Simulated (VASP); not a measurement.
A VASP calculation is set up with these files.

File KPOINTS:
```
Automatic mesh
0
Gamma
7 7 7
0 0 0
```

INCAR:
```
SYSTEM = GdN
PREC = Accurate
ENCUT = 520
EDIFF = 1E-6
NELM = 100
ALGO = Normal
LREAL = .FALSE.
LASPH = .TRUE.
ISMEAR = 0
SIGMA = 0.05
GGA = PE
LMAXMIX = 6
LWAVE = .FALSE.
LCHARG = .FALSE.
ISIF = 2
```

**POSCAR**
```
GdN
1
    0.0000000000     2.5398406529     2.5397670927
    2.5398037500     0.0000000000     2.5397747262
    2.5397545682     2.5398277850     0.0000000000
Gd N
1 1
Direct
  0.0000000000   0.0000000000   0.0000000000
  0.5000000000   0.5000000000   0.5000000000
```

POTCAR, in this order: Gd_3 N (PBE.64 set). Program: vasp_std.

**Question.** One choice in this input is risky. Which, and does it do harm here?

**Answer.** The risk: the lattice vectors carry noise above the default SYMPREC, so VASP finds only 8 of the 48 symmetry operations. Here it does harm to the cost, with 64 irreducible k-points in place of 20, but hardly any to the results: the run (PBE GGA, plane waves, VASP's PBE PAW potentials (set 64)) converges to nearly the same energy and pressure as with the clean lattice vectors.
File OSZICAR:
```
       N       E                     dE             d eps       ncg     rms          rms(c)
DAV:   1     0.448492683073E+02    0.44849E+02   -0.68327E+03  1408   0.117E+03
DAV:   2    -0.154349588566E+02   -0.60284E+02   -0.56637E+02  1938   0.235E+02
DAV:   3    -0.183906549831E+02   -0.29557E+01   -0.29195E+01  1841   0.423E+01
DAV:   4    -0.184352113366E+02   -0.44556E-01   -0.44500E-01  1817   0.475E+00
DAV:   5    -0.184359215148E+02   -0.71018E-03   -0.70998E-03  1934   0.501E-01    0.239E+01
DAV:   6    -0.163506812318E+02    0.20852E+01   -0.19875E+01  1636   0.258E+01    0.226E+01
DAV:   7    -0.161149840377E+02    0.23570E+00   -0.15627E+00  1606   0.806E+00    0.157E+01
DAV:   8    -0.161165266050E+02   -0.15426E-02   -0.14484E-01  1612   0.403E+00    0.626E+00
DAV:   9    -0.161107363054E+02    0.57903E-02   -0.14896E-02  1672   0.115E+00    0.736E-01
DAV:  10    -0.161111244617E+02   -0.38816E-03   -0.90781E-04  1949   0.229E-01    0.537E-01
DAV:  11    -0.161110667306E+02    0.57731E-04   -0.36840E-04  1710   0.124E-01    0.170E-02
DAV:  12    -0.161110676640E+02   -0.93345E-06   -0.11038E-05  1853   0.299E-02    0.189E-02
DAV:  13    -0.161110679940E+02   -0.32996E-06   -0.19046E-06  1646   0.120E-02
   1 F= -.16111068E+02 E0= -.16111051E+02  d E =-.343740E-04
```

The compound is GdN in the rock salt structure. The cell was not relaxed at this level. The 4f electrons are frozen in the core of the lanthanide potential, so 4f levels, which can set the real gap, and their magnetism are missing.
